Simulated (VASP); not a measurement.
All values below come from PBEsol GGA, VASP's PBE PAW potentials (set 64) (plane waves; VASP).

Input for VASP

File KPOINTS:
```
Regular mesh
0
G
 5 5 5
0 0 0
```

**INCAR**
```
# general
SYSTEM  = CsAu
PREC    = Accurate
ENCUT   = 300   # plane-wave cut-off (eV)
LREAL   = F
LASPH   = T

# electronic loop
EDIFF   = 1E-6
NELM    = 100   # most electronic steps
ALGO    = Normal
LMAXMIX = 6

# smearing
ISMEAR  = -1   # Fermi-Dirac
SIGMA   = 0.05   # width (eV)

# functional
GGA     = PS   # PBEsol

# ions
ISIF    = 2   # forces and stress, cell fixed

# output
LWAVE   = F
LCHARG  = F
```

File POSCAR:
```
CsAu
1
    4.1830600000     0.0000000000     0.0000000000
    0.0000000000     4.1830600000     0.0000000000
    0.0000000000     0.0000000000     4.1830600000
Cs Au
1 1
Direct
  0.0000000000   0.0000000000   0.0000000000
  0.5000000000   0.5000000000   0.5000000000
```

POTCAR, in this order: Cs_sv Au (PBE.64 set). Program: vasp_std.

What VASP printed:

### OSZICAR
```
       N       E                     dE             d eps       ncg     rms          rms(c)
DAV:   1     0.816522134431E+02    0.81652E+02   -0.71361E+03   288   0.837E+02
DAV:   2    -0.202723241617E+01   -0.83679E+02   -0.78413E+02   414   0.171E+02
DAV:   3    -0.533065092520E+01   -0.33034E+01   -0.32927E+01   328   0.359E+01
DAV:   4    -0.535206742102E+01   -0.21416E-01   -0.21413E-01   322   0.333E+00
DAV:   5    -0.535225440335E+01   -0.18698E-03   -0.18698E-03   334   0.319E-01    0.252E+00
DAV:   6    -0.524951531636E+01    0.10274E+00   -0.30188E-01   286   0.417E+00    0.867E-01
DAV:   7    -0.522844408841E+01    0.21071E-01   -0.23481E-02   316   0.101E+00    0.461E-01
DAV:   8    -0.522407575789E+01    0.43683E-02   -0.15501E-02   322   0.879E-01    0.167E-01
DAV:   9    -0.522424689751E+01   -0.17114E-03   -0.10725E-03   298   0.226E-01    0.198E-02
DAV:  10    -0.522425122042E+01   -0.43229E-05   -0.27343E-05   328   0.386E-02    0.965E-03
DAV:  11    -0.522425478201E+01   -0.35616E-05   -0.86434E-06   310   0.192E-02    0.218E-03
DAV:  12    -0.522425486168E+01   -0.79677E-07   -0.12636E-06   236   0.716E-03
   1 F= -.52242549E+01 E0= -.52242549E+01  d E =-.174455E-09
```

### OUTCAR
```
------------------------ aborting loop because EDIFF is reached ----------------------------------------
  FORCE on cell =-STRESS in cart. coord.  units (eV):
  Direction    XX          YY          ZZ          XY          YZ          ZX
  --------------------------------------------------------------------------------------
  Total       -0.1761057     -0.1761057     -0.1761057      0.0000000      0.0000000     -0.0000000
  in kB       -3.8547982     -3.8547982     -3.8547982      0.0000000      0.0000000     -0.0000000
  external PRESSURE =      -3.8547982 kB  Pullay stress =       0.0000000 kB
  volume of cell :       73.20
      direct lattice vectors                 reciprocal lattice vectors
     4.183060000  0.000000000  0.000000000     0.239059445  0.000000000  0.000000000
     0.000000000  4.183060000  0.000000000     0.000000000  0.239059445  0.000000000
     0.000000000  0.000000000  4.183060000     0.000000000  0.000000000  0.239059445
 POSITION                                       TOTAL-FORCE (eV/Angst)
 -----------------------------------------------------------------------------------
      0.00000      0.00000      0.00000         0.000000      0.000000      0.000000
      2.09153      2.09153      2.09153         0.000000      0.000000      0.000000
 -----------------------------------------------------------------------------------
    total drift:                                0.000000      0.000000     -0.000000
  FREE ENERGIE OF THE ION-ELECTRON SYSTEM (eV)
  ---------------------------------------------------
  free  energy   TOTEN  =        -5.2242548617 eV

  energy  without entropy=       -5.2242548615  energy(sigma->0) =       -5.22425486
```
(Selected blocks of OUTCAR.)

At this cut-off the stress carries a Pulay error, which pulls relaxed volumes low.

The structure comes from a computed database's CsAu entry (Pm-3m); how it stands against other phases isn't given here. The cell was not relaxed at this level. The run is one of a series of settings (KPOINTS 5×5×5 Γ-centred mesh against the base run), some of them coarse on purpose.
